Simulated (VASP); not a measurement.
Data:

```
Pb
1.0
    0.00000     2.46425     2.46425
    2.46425     0.00000     2.46425
    2.46425     2.46425     0.00000
Pb
1
Direct
  0.00000   0.00000   0.00000
```

Calculation: PBEsol GGA, VASP's PBE PAW potentials (set 64) (plane waves; VASP). Run with 480 eV cut-off, 12×12×12 Γ-centred mesh, first-order Methfessel-Paxton smearing of 0.10 eV, potentials Pb_d.

Each row applies one change to this cell, which was relaxed at other settings and keeps the small stress of the first row; at a fixed cut-off the stress holds a Pulay part, so it need not integrate to ΔE exactly. Stress is in GPa, positive when the cell is compressed.

| change | ΔE (meV/atom) | σxx | σyy | σzz | largest shear component, with its sign (GPa) | largest force (eV/Å) |
|---|---|---|---|---|---|---|
| none | 0.0 | 0.41 | 0.41 | 0.41 | 0.00 | 0.000 |
| isotropic strain of +0.5 % | -0.5 | -0.27 | -0.27 | -0.27 | 0.00 | 0.000 |
| isotropic strain of -3.0 % | 45.7 | 5.61 | 5.61 | 5.61 | 0.00 | 0.000 |
| isotropic strain of -4.0 % | 81.6 | 8.10 | 8.10 | 8.10 | 0.00 | 0.000 |

Only isotropic strains are listed: for shear and uniaxial strains of this soft metal, the mesh's noise covers the small differences in energy and stress.

The compound is Pb in the fcc structure.
